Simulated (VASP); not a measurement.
# YMg3 (Pm-3m) in VASP: relaxation of cell and atoms with PBEsol

Aim: the relaxation of cell and atoms of YMg3 with PBEsol.

Everything below comes from runs of VASP 6.6.1. Logs are shortened: lines on timing, memory, paths and dates and some standing lists are left out, and cuts for length are marked.

### 1 The cell of the first run

It takes space group Pm-3m (No. 221, cubic). The conventional cell has a = 4.650 Å, b = 4.650 Å, c = 4.650 Å, α = 90.00°, β = 90.00°, γ = 90.00°. Y (site symmetry m-3m) has 12 Mg at 3.29 Å within 4.3 Å. Mg (site symmetry 4/mmm) has 4 Y at 3.29 Å and 8 Mg at 3.29 Å within 4.3 Å.

### 2 Relaxation of cell and atoms, PBEsol

The input, INCAR:

```
PREC = Accurate
ENCUT = 600
EDIFF = 1E-7
ISMEAR = -1
SIGMA = 0.05
LREAL = F
LASPH = T
NELM = 120
ALGO = Normal
ISIF = 3
LWAVE = F
LCHARG = F
GGA = PS
IBRION = 2
NSW = 60
EDIFFG = -0.01
GGA_COMPAT = F
NELMIN = 4
```

The input, KPOINTS:

```
Automatic mesh
0
Gamma
  6 6 6
```

The input, POSCAR:

```
YMg3
1.0
    4.6500000000      0.0000000000      0.0000000000
    0.0000000000      4.6500000000      0.0000000000
    0.0000000000      0.0000000000      4.6500000000
Y Mg
1 3
Direct
    0.0000000000      0.0000000000      0.0000000000
    0.0000000000      0.5000000000      0.5000000000
    0.5000000000      0.0000000000      0.5000000000
    0.5000000000      0.5000000000      0.0000000000
```

Potentials or basis: VASP PAW PBE potentials, release 64 (Y_sv, Mg).

Launch:

```
$ cat potpaw_PBE.64/Y_sv/POTCAR potpaw_PBE.64/Mg/POTCAR > POTCAR
$ mpirun -np 1 vasp_std > vasp.out
```

OUTCAR:

```text
PREC = Accurate
   ENCUT = 600
   EDIFF = 1E-7
   ISMEAR = -1
   LREAL = F
   LASPH = T
   NELM = 120
   ISIF = 3
   GGA = PS
   IBRION = 2
   NSW = 60
   EDIFFG = -0.01
   NELMIN = 4

 ion  position               nearest neighbor table
   1  0.000  0.000  0.000-   2 3.29   3 3.29   4 3.29   2 3.29   3 3.29   2 3.29   4 3.29   2 3.29
                             3 3.29   4 3.29   3 3.29   4 3.29
   2  0.000  0.500  0.500-   1 3.29   3 3.29   4 3.29   1 3.29   4 3.29   1 3.29   3 3.29   1 3.29
                             3 3.29   4 3.29   4 3.29   3 3.29
   3  0.500  0.000  0.500-   1 3.29   2 3.29   4 3.29   1 3.29   4 3.29   2 3.29   4 3.29   4 3.29
                             1 3.29   2 3.29   1 3.29   2 3.29
   4  0.500  0.500  0.000-   1 3.29   2 3.29   3 3.29   2 3.29   3 3.29   1 3.29   3 3.29   3 3.29
                             1 3.29   2 3.29   2 3.29   1 3.29

  LATTYP: Found a simple cubic cell.
 ALAT       =     4.6500000000

  Lattice vectors:

 A1 = (   4.6500000000,   0.0000000000,   0.0000000000)
 A2 = (   0.0000000000,   4.6500000000,   0.0000000000)
 A3 = (   0.0000000000,   0.0000000000,   4.6500000000)

Analysis of symmetry for initial positions (statically):
=====================================================================
 Subroutine PRICEL returns:
 Original cell was already a primitive cell.

 Routine SETGRP: Setting up the symmetry group for a
 simple cubic supercell.

 Subroutine GETGRP returns: Found 48 space group operations
 (whereof 48 operations were pure point group operations)
 out of a pool of 48 trial point group operations.

The static configuration has the point symmetry O_h .

Analysis of symmetry for dynamics (positions and initial velocities):
=====================================================================
 Subroutine PRICEL returns:
 Original cell was already a primitive cell.

 Routine SETGRP: Setting up the symmetry group for a
 simple cubic supercell.

 Subroutine GETGRP returns: Found 48 space group operations
 (whereof 48 operations were pure point group operations)
 out of a pool of 48 trial point group operations.

The dynamic configuration has the point symmetry O_h .

 Subroutine INISYM returns: Found 48 space group operations
 (whereof 48 operations are pure point group operations),
 and found     1 'primitive' translations

[... 164 lines left out ...]
 -----------------------------------------------------------------------------------
      0.00000      0.00000      0.00000         0.000000      0.000000      0.000000
      0.00000      2.32500      2.32500         0.000000      0.000000      0.000000
      2.32500      0.00000      2.32500         0.000000      0.000000      0.000000
      2.32500      2.32500      0.00000         0.000000      0.000000      0.000000
 -----------------------------------------------------------------------------------
    total drift:                               -0.000000      0.000000      0.000000

  FREE ENERGIE OF THE ION-ELECTRON SYSTEM (eV)
  ---------------------------------------------------
  free  energy   TOTEN  =       -12.3099189816 eV

  energy  without entropy=      -12.2810577173  energy(sigma->0) =      -12.29548835

--------------------------------------- Ionic step        2  -------------------------------------------

 number of electron      17.0000001 magnetization

 Free energy of the ion-electron system (eV)
  ---------------------------------------------------
  ext. energy  EPLUGINS =         0.00000000
  ---------------------------------------------------
  free energy    TOTEN  =       -12.31316454 eV

  energy without entropy =      -12.28447894  energy(sigma->0) =      -12.29882174

 E-fermi :   2.5785     XC(G=0):  -8.9413

 val. band max:        2.5767280555   @ k =   0.5000   0.0000   0.0000
 cond. band min:       2.5875587406   @ k =   0.3333   0.1667   0.1667
 fundamental gap:      0.0108306851
 Fermi energy:         2.5784663638

 k-point     1 :       0.0000    0.0000    0.0000
  band No.  band energies     occupation
      1     -40.0156      2.00000
      2     -20.0391      2.00000
      3     -20.0391      2.00000
      4     -20.0391      2.00000
      5      -3.5487      2.00000
      6       1.6813      2.00000
      7       1.6813      2.00000
      8       3.1737      0.00001
      9       3.1737      0.00001
     10       3.1737      0.00001
     11       4.4163      0.00000
     12       4.4163      0.00000
[... 271 lines left out ...]
 k-point    20 :       0.5000    0.5000    0.5000
  band No.  band energies     occupation
      1     -40.0136      2.00000
      2     -20.0590      2.00000
      3     -20.0590      2.00000
      4     -20.0590      2.00000
      5       0.5211      2.00000
      6       0.5211      2.00000
      7       0.5211      2.00000
      8       1.1927      2.00000
      9       2.0266      1.99997
     10       2.0266      1.99997
     11       2.0266      1.99997
     12       3.8800      0.00000

------------------------ aborting loop because EDIFF is reached ----------------------------------------

  FORCE on cell =-STRESS in cart. coord.  units (eV):
  Direction    XX          YY          ZZ          XY          YZ          ZX
  --------------------------------------------------------------------------------------
  -------------------------------------------------------------------------------------
  Total       -0.0261519     -0.0261519     -0.0261519     -0.0000000      0.0000000     -0.0000000
  in kB       -0.4229636     -0.4229636     -0.4229636     -0.0000000      0.0000000     -0.0000000
  external PRESSURE =      -0.4229636 kB  Pullay stress =       0.0000000 kB

 VOLUME and BASIS-vectors are now :
 -----------------------------------------------------------------------------
  energy-cutoff  :      600.00
  volume of cell :       99.06
      direct lattice vectors                 reciprocal lattice vectors
     4.627045363  0.000000000  0.000000000     0.216120639 -0.000000000  0.000000000
     0.000000000  4.627045363 -0.000000000    -0.000000000  0.216120639  0.000000000
    -0.000000000 -0.000000000  4.627045363    -0.000000000  0.000000000  0.216120639

 POSITION                                       TOTAL-FORCE (eV/Angst)
 -----------------------------------------------------------------------------------
      0.00000      0.00000      0.00000        -0.000000      0.000000      0.000000
      0.00000      2.31352      2.31352         0.000000     -0.000000      0.000000
      2.31352     -0.00000      2.31352        -0.000000     -0.000000      0.000000
      2.31352      2.31352      0.00000        -0.000000     -0.000000      0.000000
 -----------------------------------------------------------------------------------
    total drift:                               -0.000000      0.000000      0.000000

  FREE ENERGIE OF THE ION-ELECTRON SYSTEM (eV)
  ---------------------------------------------------
  free  energy   TOTEN  =       -12.3131645352 eV

  energy  without entropy=      -12.2844789404  energy(sigma->0) =      -12.29882174

 reached required accuracy - stopping structural energy minimisation
```

OSZICAR:

```text
N       E                     dE             d eps       ncg     rms          rms(c)
DAV:   1     0.414857511620E+02    0.41486E+02   -0.73875E+03   480   0.128E+03
DAV:   2    -0.932313868914E+01   -0.50809E+02   -0.48955E+02   556   0.206E+02
DAV:   3    -0.125537210669E+02   -0.32306E+01   -0.31128E+01   784   0.330E+01
[... 18 lines left out ...]
DAV:   6    -0.123131478166E+02   -0.63269E-04   -0.13019E-04   572   0.894E-02    0.390E-02
DAV:   7    -0.123131618947E+02   -0.14078E-04   -0.33850E-05   780   0.308E-02    0.120E-02
DAV:   8    -0.123131649209E+02   -0.30263E-05   -0.60065E-06   564   0.225E-02    0.484E-03
DAV:   9    -0.123131645425E+02    0.37840E-06   -0.56759E-07   632   0.608E-03    0.900E-04
DAV:  10    -0.123131645352E+02    0.72869E-08   -0.39631E-08   400   0.152E-03
   2 F= -.12313165E+02 E0= -.12298822E+02  d E =-.324555E-02
```

CONTCAR:

```text
YMg3
   1.00000000000000
     4.6270453626733401    0.0000000000000000    0.0000000000000000
     0.0000000000000000    4.6270453626733401   -0.0000000000000000
    -0.0000000000000000   -0.0000000000000000    4.6270453626733401
  Y               Mg
     1     3
Direct
     0.0000000000000000    0.0000000000000000    0.0000000000000000
     0.0000000000000000    0.5000000000000000    0.5000000000000000
     0.5000000000000000    0.0000000000000000    0.5000000000000000
     0.5000000000000000    0.5000000000000000    0.0000000000000000

  0.00000000E+00  0.00000000E+00  0.00000000E+00
  0.00000000E+00  0.00000000E+00  0.00000000E+00
  0.00000000E+00  0.00000000E+00  0.00000000E+00
  0.00000000E+00  0.00000000E+00  0.00000000E+00
```

Run time: 80 s. Hardware: 1 thread of Intel Xeon (Emerald Rapids), shared host; peak memory 0.27 GiB.

What came out:

- Free energy: -12.3132 eV
- Relaxed volume: 24.77 Å³/atom
- Relaxed cell: a = 4.627 Å, b = 4.627 Å, c = 4.627 Å, α = 90.00°, β = 90.00°, γ = 90.00°
- Space group after relaxing (to 0.1 Å): Pm-3m (No. 221)
- Energy gained by relaxing: 0.8 meV/atom
- Ionic steps: 2
- Pressure after relaxing: 0.0 GPa
- Band gap on the k mesh: zero (an odd number of electrons rules out a gap without spin polarisation)

Step by step:
```
step  energy change (eV)  largest force (eV/Å)  pressure (GPa)  volume (Å³)
   1              0.0000                0.0000           -0.65       100.54
   2             -0.0032                0.0000           -0.04        99.06
```

Final structure:
```
CELL_PARAMETERS angstrom
4.62705 0.00000 0.00000
0.00000 4.62705 0.00000
0.00000 0.00000 4.62705
ATOMIC_POSITIONS crystal
Y 0.00000 0.00000 0.00000
Mg 0.00000 0.50000 0.50000
Mg 0.50000 0.00000 0.50000
Mg 0.50000 0.50000 0.00000
```

Levels at points of the mesh, in eV from the Fermi level:
```tsv
k point	band 4	band 5	band 6	band 7	band 8	band 9	band 10	band 11	band 12
(0.00, 0.00, 0.00)	-22.62	-6.13	-0.90	-0.90	0.60	0.60	0.60	1.84	1.84
(0.50, 0.00, 0.00)	-22.62	-4.33	-4.23	-0.31	0.00	0.00	2.08	2.62	2.65
(0.50, 0.50, 0.00)	-22.61	-3.39	-2.42	-2.42	-2.26	0.63	0.63	2.37	2.55
(0.50, 0.50, 0.50)	-22.64	-2.06	-2.06	-2.06	-1.39	-0.55	-0.55	-0.55	1.30
```

Caveat: the PAW data sets were made with another functional, which shifts forces and pressure a little.
